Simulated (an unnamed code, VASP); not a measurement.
**SnSeS in two plane-wave programs**

One calculation is typed for both programs; each brings its own data sets. How far apart do they land? The cell is taken from a series of runs on this material, whose earlier steps may have relaxed, scaled, displaced or heated it; both programs get it as it stands.

Main program and level: unnamed code; plane waves, with VASP 6.6.1 beside it; PBEsol.

### Step 1. Starting point

The cell holds 3 atoms: 1 Sn, 1 S and 1 Se. Cell: a = 3.874 Å, b = 3.762 Å, c = 30.000 Å, α = 90.0°, β = 90.0°, γ = 121.0°. Vacuum lies along c.

### Step 2. VASP: zone-centre phonons, PBEsol, pair 1

Second derivatives magnify differences that forces hide, and they need a tight electronic threshold.

Lines of VASP's logs that name or quote its potential files are left out.

The input, INCAR:

```
SYSTEM = SnSeS
PREC = Accurate
ENCUT = 500
EDIFF = 1E-08
NELM = 120
ISMEAR = 0
SIGMA = 0.01
LREAL = .FALSE.
ALGO = Normal
GGA = PS
NBANDS = 19
LORBIT = 11
LWAVE = .FALSE.
LCHARG = .FALSE.
ISIF = 2
IBRION = 8
LASPH = .TRUE.
GGA_COMPAT = .FALSE.
EFERMI = MIDGAP
NELMDL = -8
KPAR = 2
```

The input, POSCAR:

```
SnSeS
1.0
    3.8735135056      0.0000000000      0.0000000000
   -1.9367567528      3.2255395170      0.0000000000
    0.0000000000      0.0000000000     30.0000000000
Sn S Se
1 1 1
Direct
    0.0006076609      0.0012153219      0.3339166377
    0.3332782556      0.6665565112      0.3815104236
    0.6661140834      0.3322281668      0.2812396055
```

The input, KPOINTS:

```
Automatic mesh
0
Gamma
9 9 1
0 0 0
```

Potentials, in the order of the species: Sn_d, S and Se (PBE family, release 64).

Started as:

```bash
$ mpirun -np 2 vasp_std
```

Numbers of over 12 decimals in the logs are rounded to 6 here.

The log of the run:

```text
[banner, memory and clock lines left out]
running    2 mpi-ranks, on    1 nodes
 distrk:  each k-point on    1 cores,    2 groups
 distr:  one band on    1 cores,    1 groups

 POSCAR found type information on POSCAR SnS Se
 POSCAR found :  3 types and       3 ions
|                                                                             |
|               ----> ADVICE to this user running VASP <----                  |
|                                                                             |
|     You enforced a specific xc type in the INCAR file but a different       |
|     [... a line on the potential file left out ...]
|     I HOPE YOU KNOW WHAT YOU ARE DOING!                                     |
|                                                                             |

 LDA part: xc-table for (Slater+PW92), standard interpolation
 POSCAR, INCAR and KPOINTS ok, starting setup
 FFT: planning ... GRIDC
 FFT: planning ... GRID_SOFT
 FFT: planning ... GRID
 WAVECAR not read
 entering main loop
       N       E                     dE             d eps       ncg     rms          rms(c)
DAV:   1     0.178804788043E+03    0.17880E+03   -0.10247E+04  1150   0.991E+02
DAV:   2     0.902112262384E+01   -0.16978E+03   -0.16544E+03  1269   0.217E+02
DAV:   3    -0.131844621985E+02   -0.22206E+02   -0.22138E+02  1188   0.899E+01
DAV:   4    -0.138949583202E+02   -0.71050E+00   -0.70945E+00  1370   0.194E+01
DAV:   5    -0.139069701106E+02   -0.12012E-01   -0.12011E-01  1402   0.258E+00
DAV:   6    -0.139072818141E+02   -0.31170E-03   -0.31170E-03  1380   0.331E-01
DAV:   7    -0.139072879916E+02   -0.61775E-05   -0.61774E-05  1470   0.412E-02
DAV:   8    -0.139072881055E+02   -0.11392E-06   -0.11389E-06  1391   0.572E-03    0.641E+00
DAV:   9    -0.135411664963E+02    0.36612E+00   -0.81856E-01  1482   0.970E+00    0.441E+00
DAV:  10    -0.135138625092E+02    0.27304E-01   -0.32903E-01  1189   0.414E+00    0.698E-01
DAV:  11    -0.135063701715E+02    0.74923E-02   -0.47123E-02  1183   0.218E+00    0.366E-01
DAV:  12    -0.135065164169E+02   -0.14625E-03   -0.47704E-03  1122   0.414E-01    0.125E-01
DAV:  13    -0.135065142542E+02    0.21626E-05   -0.53233E-04  1360   0.217E-01    0.528E-02
DAV:  14    -0.135065156845E+02   -0.14303E-05   -0.10361E-04  1269   0.766E-02    0.211E-02
[...]
DAV:  22    -0.135066589536E+02   -0.18283E-05   -0.16838E-08  1114   0.824E-04    0.386E-04
DAV:  23    -0.135066606724E+02   -0.17187E-05   -0.37513E-08  1030   0.921E-04    0.267E-04
DAV:  24    -0.135066614548E+02   -0.78244E-06   -0.61695E-09  1023   0.352E-04    0.197E-04
DAV:  25    -0.135066620298E+02   -0.57502E-06   -0.48732E-09   941   0.225E-04    0.833E-05
DAV:  26    -0.135066624143E+02   -0.38446E-06   -0.39840E-09  1044   0.185E-04    0.846E-05
DAV:  27    -0.135066625049E+02   -0.90634E-07    0.13691E-10  1094   0.781E-05    0.467E-05
DAV:  28    -0.135066625661E+02   -0.61198E-07    0.18272E-10  1012   0.675E-05    0.117E-05
DAV:  29    -0.135066625756E+02   -0.94487E-08    0.52134E-10   940   0.293E-05
   1 F= -.13506663E+02 E0= -.13506663E+02  d E =0.000000E+00
 Linear response reoptimize wavefunctions to high precision
DAV:   1    -0.135066625791E+02   -0.35197E-08    0.55490E-10  1022   0.196E-05
DAV:   2    -0.135066625791E+02    0.00000E+00    0.55768E-10   720   0.841E-06
 Linear response DOF=           9
 Linear response progress:
  Degree of freedom:   1/  9
       N       E                     dE             d eps       ncg     rms          rms(c)
RMM:   1    -0.208643567431E+00   -0.20864E+00    0.82244E-01  1845   0.135E+01
RMM:   2    -0.214040570658E+00   -0.53970E-02   -0.14418E-02  2826   0.919E-01    0.849E-02
RMM:   3    -0.213941496139E+00    0.99075E-04   -0.12475E-03  3065   0.246E-01    0.469E-02
RMM:   4    -0.213692597199E+00    0.24890E-03   -0.12988E-04  3126   0.830E-02    0.198E-02
RMM:   5    -0.213599601179E+00    0.92996E-04   -0.21310E-05  3135   0.329E-02    0.566E-03
RMM:   6    -0.213605298845E+00   -0.56977E-05   -0.27467E-06  3409   0.125E-02    0.236E-03
RMM:   7    -0.213613226928E+00   -0.79281E-05   -0.35122E-07  3371   0.493E-03    0.360E-04
RMM:   8    -0.213614115546E+00   -0.88862E-06    0.49865E-08  3490   0.201E-03    0.174E-04
[...]
RMM:  13    -0.239156671187E+00    0.80524E-06   -0.73238E-08  1957   0.267E-04    0.362E-05
RMM:  14    -0.239156542804E+00    0.12838E-06    0.44215E-08  2054   0.114E-04    0.289E-05
RMM:  15    -0.239156665497E+00   -0.12269E-06    0.13003E-08  1990   0.862E-05    0.154E-05
RMM:  16    -0.239156788019E+00   -0.12252E-06    0.18066E-08  2078   0.341E-05    0.593E-06
RMM:  17    -0.239156879777E+00   -0.91758E-07   -0.79925E-09  1874   0.363E-05    0.691E-06
RMM:  18    -0.239156843616E+00    0.36161E-07   -0.13866E-09  2018   0.143E-05    0.314E-06
RMM:  19    -0.239156817082E+00    0.26534E-07   -0.47736E-09  1900   0.138E-05    0.136E-06
RMM:  20    -0.239156807159E+00    0.99229E-08   -0.38623E-09  1910   0.736E-06    0.127E-06
 first order change of Fermi-energy   0.20425E+01
 force on displaced ion       1 direction 3 :   0.000  -0.938 -16.465
 Linear response progress:
  Degree of freedom:   4/  9
       N       E                     dE             d eps       ncg     rms          rms(c)
RMM:   1    -0.103014954393E+00   -0.10301E+00    0.19925E-02  3633   0.184E+00
[...]
RMM:  12    -0.101487409133E+00    0.31245E-07    0.20491E-07  1967   0.373E-05    0.622E-06
RMM:  13    -0.101487432993E+00   -0.23860E-07    0.20591E-07  2077   0.213E-05    0.456E-06
RMM:  14    -0.101487426249E+00    0.67447E-08    0.35300E-08  1846   0.213E-05    0.266E-06
 first order change of Fermi-energy  -0.53387E+00
 force on displaced ion       2 direction 2 :   0.000  -3.359  -0.386
 Linear response progress:
  Degree of freedom:   6/  9
       N       E                     dE             d eps       ncg     rms          rms(c)
RMM:   1    -0.140428942221E+00   -0.14043E+00    0.95826E-03  2209   0.193E+00
RMM:   2    -0.137347225832E+00    0.30817E-02   -0.35550E-03  1787   0.342E-01    0.162E-01
RMM:   3    -0.137121086388E+00    0.22614E-03   -0.36162E-04  1856   0.115E-01    0.668E-02
RMM:   4    -0.137082823824E+00    0.38263E-04   -0.96053E-05  1940   0.569E-02    0.303E-02
RMM:   5    -0.137081312607E+00    0.15112E-05   -0.17687E-05  1881   0.243E-02    0.117E-02
RMM:   6    -0.137066149305E+00    0.15163E-04   -0.26679E-06  1961   0.964E-03    0.364E-03
RMM:   7    -0.137063405917E+00    0.27434E-05   -0.64834E-07  1785   0.424E-03    0.810E-04
RMM:   8    -0.137065558042E+00   -0.21521E-05   -0.12460E-07  1949   0.199E-03    0.398E-04
RMM:   9    -0.137066191820E+00   -0.63378E-06   -0.87894E-09  1905   0.639E-04    0.170E-04
RMM:  10    -0.137065905603E+00    0.28622E-06    0.17668E-08  1793   0.547E-04    0.935E-05
RMM:  11    -0.137066171067E+00   -0.26546E-06   -0.22392E-07  1990   0.228E-04    0.646E-05
RMM:  12    -0.137066971994E+00   -0.80093E-06    0.85595E-09  1888   0.321E-04    0.273E-05
RMM:  13    -0.137067105385E+00   -0.13339E-06   -0.14777E-07  1940   0.144E-04    0.170E-05
RMM:  14    -0.137067289170E+00   -0.18379E-06    0.14965E-09  1971   0.948E-05    0.115E-05
RMM:  15    -0.137067426110E+00   -0.13694E-06   -0.19369E-07  1997   0.607E-05    0.620E-06
RMM:  16    -0.137067427386E+00   -0.12765E-08   -0.48998E-08  1994   0.315E-05    0.325E-06
 first order change of Fermi-energy  -0.63841E+00
 force on displaced ion       2 direction 3 :   0.000  -0.392  -8.744
 Linear response progress:
  Degree of freedom:   7/  9
       N       E                     dE             d eps       ncg     rms          rms(c)
RMM:   1    -0.787502239937E-01   -0.78750E-01    0.57912E-02  3607   0.140E+00
RMM:   2    -0.787539507720E-01   -0.37268E-05   -0.21946E-03  2660   0.271E-01    0.881E-02
RMM:   3    -0.789569448449E-01   -0.20299E-03   -0.28279E-04  2976   0.852E-02    0.454E-02
RMM:   4    -0.792148028996E-01   -0.25786E-03   -0.65608E-05  3079   0.487E-02    0.773E-03
RMM:   5    -0.792326566478E-01   -0.17854E-04   -0.44058E-06  3257   0.130E-02    0.363E-03
RMM:   6    -0.792231865473E-01    0.94701E-05   -0.41204E-07  3177   0.403E-03    0.991E-04
RMM:   7    -0.792279672537E-01   -0.47807E-05   -0.65904E-08  3198   0.146E-03    0.347E-04
RMM:   8    -0.792286938744E-01   -0.72662E-06   -0.51496E-09  3287   0.513E-04    0.575E-05
RMM:   9    -0.792287147343E-01   -0.20860E-07   -0.25371E-09  3310   0.182E-04    0.175E-05
RMM:  10    -0.792286526872E-01    0.62047E-07   -0.32112E-08  3403   0.577E-05    0.707E-06
RMM:  11    -0.792286946892E-01   -0.42002E-07   -0.18838E-08  3279   0.245E-05    0.256E-06
RMM:  12    -0.792286946106E-01    0.78627E-10    0.10353E-09  3442   0.910E-06    0.118E-06
 first order change of Fermi-energy  -0.37936E-03
 force on displaced ion       3 direction 1 :  -3.175   0.003  -0.000
 Linear response progress:
  Degree of freedom:   8/  9
       N       E                     dE             d eps       ncg     rms          rms(c)
RMM:   1    -0.784954495044E-01   -0.78495E-01    0.51344E-02  2167   0.141E+00
RMM:   2    -0.779983235385E-01    0.49713E-03   -0.24228E-03  1633   0.286E-01    0.882E-02
RMM:   3    -0.782184121981E-01   -0.22009E-03   -0.28897E-04  1808   0.880E-02    0.455E-02
RMM:   4    -0.784812767390E-01   -0.26286E-03   -0.62674E-05  1891   0.479E-02    0.764E-03
RMM:   5    -0.785022765871E-01   -0.21000E-04   -0.44701E-06  2000   0.129E-02    0.376E-03
RMM:   6    -0.784930351396E-01    0.92414E-05   -0.46157E-07  1922   0.414E-03    0.933E-04
RMM:   7    -0.784978700399E-01   -0.48349E-05   -0.79407E-08  1934   0.146E-03    0.365E-04
RMM:   8    -0.784985206307E-01   -0.65059E-06   -0.10724E-10  1970   0.485E-04    0.790E-05
RMM:   9    -0.784986343262E-01   -0.11370E-06    0.59114E-08  2023   0.180E-04    0.286E-05
RMM:  10    -0.784985599091E-01    0.74417E-07    0.46248E-08  1994   0.758E-05    0.106E-05
RMM:  11    -0.784985879313E-01   -0.28022E-07   -0.36677E-08  2054   0.366E-05    0.855E-06
RMM:  12    -0.784986215263E-01   -0.33595E-07   -0.29325E-08  1978   0.307E-05    0.437E-06
RMM:  13    -0.784986130626E-01    0.84637E-08    0.32357E-08  1981   0.226E-05    0.236E-06
 first order change of Fermi-energy  -0.12270E+00
 force on displaced ion       3 direction 2 :   0.000  -3.498  -0.302
 Linear response progress:
  Degree of freedom:   9/  9
       N       E                     dE             d eps       ncg     rms          rms(c)
RMM:   1    -0.116462865612E+00   -0.11646E+00    0.56493E-02  2170   0.151E+00
RMM:   2    -0.114985588584E+00    0.14773E-02   -0.23377E-03  1701   0.255E-01    0.102E-01
RMM:   3    -0.114737413014E+00    0.24818E-03   -0.31574E-04  1852   0.969E-02    0.463E-02
RMM:   4    -0.114681841159E+00    0.55572E-04   -0.57920E-05  1917   0.433E-02    0.263E-02
RMM:   5    -0.114664061008E+00    0.17780E-04   -0.26921E-05  1862   0.278E-02    0.896E-03
RMM:   6    -0.114656480089E+00    0.75809E-05   -0.29508E-06  2014   0.999E-03    0.402E-03
RMM:   7    -0.114654135154E+00    0.23449E-05   -0.59086E-07  1936   0.406E-03    0.819E-04
RMM:   8    -0.114656812390E+00   -0.26772E-05   -0.75348E-08  1826   0.133E-03    0.627E-04
RMM:   9    -0.114660097459E+00   -0.32851E-05   -0.14678E-07  1811   0.115E-03    0.368E-04
RMM:  10    -0.114660272904E+00   -0.17545E-06   -0.19748E-07  1982   0.367E-04    0.208E-04
RMM:  11    -0.114662308024E+00   -0.20351E-05   -0.11603E-07  1897   0.574E-04    0.177E-04
RMM:  12    -0.114662816433E+00   -0.50841E-06    0.43524E-09  1970   0.287E-04    0.640E-05
RMM:  13    -0.114663209177E+00   -0.39274E-06   -0.20318E-07  1991   0.246E-04    0.336E-05
RMM:  14    -0.114663213594E+00   -0.44171E-08   -0.28504E-08  2059   0.800E-05    0.352E-05
 first order change of Fermi-energy  -0.14023E+01
 force on displaced ion       3 direction 3 :   0.000  -0.296  -9.056
 Linear response finished
```

Parts of OUTCAR (step 2):

```text
ion  position               nearest neighbor table
   1  0.001  0.001  0.334-   2 2.58   2 2.64   2 2.64   3 2.67   3 2.72   3 2.72
   2  0.333  0.667  0.382-   1 2.58   1 2.64   1 2.64
   3  0.666  0.332  0.281-   1 2.67   1 2.72   1 2.72

  LATTYP: Found a base centered orthorhombic cell.
 ALAT       =     3.8735135056
 B/A-ratio  =     1.6654334688
 C/A-ratio  =     7.7449065188

 Subroutine GETGRP returns: Found  2 space group operations
 (whereof  2 operations were pure point group operations)

The static configuration has the point symmetry C_1h.

 Found     25 irreducible k-points:

   k-points           NKPTS =     25   k-points in BZ     NKDIM =     25   number of bands    NBANDS=     19

   dimension x,y,z NGX =    28 NGY =   28 NGZ =  224
   dimension x,y,z NGXF=    56 NGYF=   56 NGZF=  448

   ENCUT  =  500.0 eV  36.75 Ry    6.06 a.u.   7.06  6.86 54.70*2*pi/ulx,y,z

   NELECT =      26.0000    total number of electrons

 k-points in reciprocal lattice and weights: Automatic mesh
   0.00000000  0.00000000  0.00000000       0.012
   0.11111111 -0.00000000  0.00000000       0.049
   0.22222222 -0.00000000  0.00000000       0.049
   0.33333333 -0.00000000  0.00000000       0.049
   0.44444444 -0.00000000  0.00000000       0.049
   0.00000000  0.11111111  0.00000000       0.025
   0.11111111  0.11111111  0.00000000       0.049
   0.22222222  0.11111111  0.00000000       0.049
   0.33333333  0.11111111  0.00000000       0.049
[...]
0.00000000  0.44444444  0.00000000       0.025
   0.11111111  0.44444444  0.00000000       0.025

 average (electrostatic) potential at core
       1-110.6391       2 -94.9023       3 -61.3131

  Total       -1.8070365     -0.4977809      0.0184642      0.0000000     -0.0016197      0.0000000
  in kB       -7.7241164     -2.1277477      0.0789246      0.0000000     -0.0069236      0.0000000
  external PRESSURE =      -3.2576465 kB  Pullay stress =       0.0000000 kB

  energy-cutoff  :      500.00
  volume of cell :      374.83
      direct lattice vectors                 reciprocal lattice vectors
     3.873513506  0.000000000  0.000000000     0.258163551  0.155012827  0.000000000
    -1.936756753  3.225539517  0.000000000     0.000000000  0.310025655  0.000000000
     0.000000000  0.000000000 30.000000000     0.000000000  0.000000000  0.033333333

 POSITION                                       TOTAL-FORCE (eV/Angst)
 -----------------------------------------------------------------------------------
     -0.00000      0.00392     10.01750         0.000000      0.003105      0.007657
      0.00000      2.15000     11.44531        -0.000000     -0.002314      0.008870
      1.93676      1.07162      8.43719         0.000000     -0.000791     -0.016527
 -----------------------------------------------------------------------------------
    total drift:                               -0.000000      0.000214      0.000483

 Eigenvectors and eigenvalues of the dynamical matrix
 ----------------------------------------------------

   1 f  =    9.377427 THz    58.920109 2PiTHz  312.797283 cm-1    38.781903 meV
             X         Y         Z           dx          dy          dz
     -0.000000  0.003920 10.017499    -0.000000   -0.050310   -0.548887
      0.000000  2.150004 11.445313    -0.000000    0.067147    0.817292
      1.936757  1.071615  8.437188     0.000000    0.018870    0.152841

   2 f  =    6.414024 THz    40.300503 2PiTHz  213.948821 cm-1    26.526261 meV
             X         Y         Z           dx          dy          dz
     -0.000000  0.003920 10.017499    -0.000000    0.052532    0.418994
      0.000000  2.150004 11.445313    -0.000000   -0.037373    0.436818
      1.936757  1.071615  8.437188     0.000000   -0.040979   -0.792337

   3 f  =    5.656140 THz    35.538575 2PiTHz  188.668519 cm-1    23.391905 meV
             X         Y         Z           dx          dy          dz
     -0.000000  0.003920 10.017499     0.000000    0.514263   -0.073443
      0.000000  2.150004 11.445313     0.000000   -0.846093    0.042159
      1.936757  1.071615  8.437188    -0.000000   -0.092183    0.063177

   4 f  =    5.049107 THz    31.724476 2PiTHz  168.420086 cm-1    20.881420 meV
             X         Y         Z           dx          dy          dz
     -0.000000  0.003920 10.017499     0.465068    0.000000   -0.000000
      0.000000  2.150004 11.445313    -0.885272    0.000000    0.000000
      1.936757  1.071615  8.437188    -0.002330    0.000000   -0.000000

   5 f  =    4.023190 THz    25.278448 2PiTHz  134.199172 cm-1    16.638569 meV
             X         Y         Z           dx          dy          dz
     -0.000000  0.003920 10.017499     0.000000    0.461671   -0.025790
      0.000000  2.150004 11.445313     0.000000    0.372751   -0.007822
      1.936757  1.071615  8.437188    -0.000000   -0.803646    0.036640

   6 f  =    3.875635 THz    24.351332 2PiTHz  129.277263 cm-1    16.028331 meV
             X         Y         Z           dx          dy          dz
     -0.000000  0.003920 10.017499     0.519617   -0.000000    0.000000
      0.000000  2.150004 11.445313     0.275104   -0.000000   -0.000000
      1.936757  1.071615  8.437188    -0.808898    0.000000   -0.000000

   7 f/i=    0.003028 THz     0.019026 2PiTHz    0.101004 cm-1     0.012523 meV
             X         Y         Z           dx          dy          dz
     -0.000000  0.003920 10.017499     0.000000    0.709867   -0.114785
      0.000000  2.150004 11.445313     0.000000    0.368417   -0.059491
      1.936757  1.071615  8.437188     0.000000    0.578667   -0.093739

   8 f/i=    0.003733 THz     0.023454 2PiTHz    0.124513 cm-1     0.015438 meV
             X         Y         Z           dx          dy          dz
     -0.000000  0.003920 10.017499     0.000000    0.114854    0.709882
      0.000000  2.150004 11.445313     0.000000    0.059556    0.368573
      1.936757  1.071615  8.437188     0.000000    0.093613    0.578550

   9 f/i=    0.013724 THz     0.086231 2PiTHz    0.457786 cm-1     0.056758 meV
             X         Y         Z           dx          dy          dz
     -0.000000  0.003920 10.017499     0.716736   -0.000000   -0.000000
      0.000000  2.150004 11.445313     0.374982   -0.000000   -0.000000
      1.936757  1.071615  8.437188     0.587944   -0.000000   -0.000000

 ELASTIC MODULI CONTR FROM IONIC RELAXATION (kBar)
 Direction    XX          YY          ZZ          XY          YZ          ZX
 --------------------------------------------------------------------------------
 XX         -39.7104    -38.4887    -84.1573      0.0000     -5.6786      0.0000
 YY         -38.4887    -39.7115    -83.5053      0.0000    -10.5774      0.0000
 ZZ         -84.1573    -83.5053   -183.5745      0.0000     -4.1431      0.0000
 XY           0.0000      0.0000      0.0000     -2.2842      0.0000     -7.8628
 YZ          -5.6786    -10.5774     -4.1431      0.0000    -53.0501      0.0000
 ZX           0.0000      0.0000      0.0000     -7.8628      0.0000    -78.0652
 --------------------------------------------------------------------------------
```

(Part 1 of 3 ends here.)

[Lines on the potential files, build, host, timing and source positions are cut from VASP's logs without a mark.]

[Logs are printed without paths, hosts, clocks, repeated set-up lines and the standing remarks that a program may print on its own settings, such as how far it seeks lower states.]

[Hosts, paths, dates, database ids (printed as entryN), source tags and the programs' standing remarks are cut or masked in the printed files.]

[VASP runs that did not converge can be left out without a line of their own.]
